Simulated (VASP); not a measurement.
All values below come from PBE GGA, VASP's PBE PAW potentials (set 64) (plane waves; VASP 6.6.1).

The input files of a VASP run:

**KPOINTS**
```
Automatic mesh
0
Gamma
7 7 7
0 0 0
```

**INCAR**
```
SYSTEM=HfSi2
PREC=Accurate; ENCUT=300; LREAL=.False.
LASPH=.True.
EDIFF=1E-6; NELM=100; ALGO=Normal
LMAXMIX=6
ISMEAR=0; SIGMA=0.136
GGA=PE
ISIF=2
LWAVE=.False.; LCHARG=.False.
```

POSCAR:
```
HfSi2
1
    1.8441770000    -7.3791190000     0.0000000000
    1.8441770000     7.3791190000     0.0000000000
    0.0000000000     0.0000000000     3.6902040000
Hf Si
2 4
Direct
  0.8942600000   0.1057400000   0.2500000000
  0.1057400000   0.8942600000   0.7500000000
  0.2502100000   0.7497900000   0.2500000000
  0.7497900000   0.2502100000   0.7500000000
  0.4471700000   0.5528300000   0.7500000000
  0.5528300000   0.4471700000   0.2500000000
```

POTCAR, in this order: Hf_pv Si (PBE.64 set). Program: vasp_std.

The run wrote:

File OUTCAR:
```
 ion  position               nearest neighbor table
   1  0.894  0.106  0.250-   5 2.72   5 2.72   5 2.72   5 2.72   3 2.81   3 2.81   4 2.82   4 2.82
                             6 2.98   6 2.98   2 3.63   2 3.63
   2  0.106  0.894  0.750-   6 2.72   6 2.72   6 2.72   6 2.72   4 2.81   4 2.81   3 2.82   3 2.82
                             5 2.98   5 2.98   1 3.63   1 3.63
   3  0.250  0.750  0.250-   4 2.61   4 2.61   4 2.61   4 2.61   1 2.81   1 2.81   2 2.82   2 2.82
  LATTYP: Found a base centered orthorhombic cell.
 ALAT       =     3.6883540000
 B/A-ratio  =     4.0013073582
 C/A-ratio  =     1.0005015788
 Subroutine PRICEL returns:
 Original cell was already a primitive cell.
 Subroutine GETGRP returns: Found  8 space group operations
The static configuration has the point symmetry C_2h.
 The point group associated with its full space group is D_2h.
The dynamic configuration has the point symmetry C_2h.
 Subroutine INISYM returns: Found  8 space group operations
 Subroutine IBZKPT returns following result:
 Found     64 irreducible k-points:

 Following reciprocal coordinates:
            Coordinates               Weight
  0.000000  0.000000  0.000000      1.000000
  0.142857  0.000000  0.000000      4.000000
  0.285714  0.000000  0.000000      4.000000
...
```

File OSZICAR:
```
       N       E                     dE             d eps       ncg     rms          rms(c)
DAV:   1     0.861954784159E+02    0.86195E+02   -0.13351E+04  2984   0.965E+02
DAV:   2    -0.401630778384E+02   -0.12636E+03   -0.12341E+03  3498   0.233E+02
DAV:   3    -0.462709936098E+02   -0.61079E+01   -0.60119E+01  3632   0.390E+01
DAV:   4    -0.463615670958E+02   -0.90573E-01   -0.90288E-01  3438   0.573E+00
DAV:   5    -0.463633360612E+02   -0.17690E-02   -0.17681E-02  3650   0.661E-01    0.618E+01
DAV:   6    -0.450077706568E+02    0.13556E+01   -0.45948E+00  3290   0.918E+00    0.392E+01
DAV:   7    -0.449365573953E+02    0.71213E-01   -0.13123E+00  3416   0.608E+00    0.378E+00
DAV:   8    -0.448876429445E+02    0.48914E-01   -0.30783E-01  3340   0.271E+00    0.117E+00
DAV:   9    -0.448887984850E+02   -0.11555E-02   -0.25383E-02  3526   0.821E-01    0.628E-01
DAV:  10    -0.448882496550E+02    0.54883E-03   -0.34436E-03  3506   0.252E-01    0.347E-01
DAV:  11    -0.448882600140E+02   -0.10359E-04   -0.18177E-04  3494   0.731E-02    0.465E-02
DAV:  12    -0.448882575326E+02    0.24814E-05   -0.10711E-05  3610   0.177E-02    0.101E-02
DAV:  13    -0.448882569692E+02    0.56340E-06   -0.28021E-06  2976   0.935E-03
   1 F= -.44888257E+02 E0= -.44883078E+02  d E =-.103583E-01
```

OUTCAR:
```
------------------------ aborting loop because EDIFF is reached ----------------------------------------
  FORCE on cell =-STRESS in cart. coord.  units (eV):
  Direction    XX          YY          ZZ          XY          YZ          ZX
  --------------------------------------------------------------------------------------
  Total       -1.4559830     -1.7303978     -2.1272470      0.0000000      0.0000000      0.0000000
  in kB      -23.2262660    -27.6038113    -33.9344654      0.0000000      0.0000000      0.0000000
  external PRESSURE =     -28.2548476 kB  Pullay stress =       0.0000000 kB
  volume of cell :      100.44
      direct lattice vectors                 reciprocal lattice vectors
     1.844177000 -7.379119000  0.000000000     0.271123650 -0.067758766  0.000000000
     1.844177000  7.379119000  0.000000000     0.271123650  0.067758766  0.000000000
     0.000000000  0.000000000  3.690204000     0.000000000  0.000000000  0.270987729
  FREE ENERGIE OF THE ION-ELECTRON SYSTEM (eV)
  ---------------------------------------------------
  free  energy   TOTEN  =       -44.8882569692 eV

  energy  without entropy=      -44.8778986894  energy(sigma->0) =      -44.88307783
```
(Selected blocks of OUTCAR.)

At this cut-off the stress carries a Pulay error, which pulls relaxed volumes low.

The structure comes from a computed database's HfSi2 entry; how it stands against other phases isn't given here. The cell was not relaxed at this level.
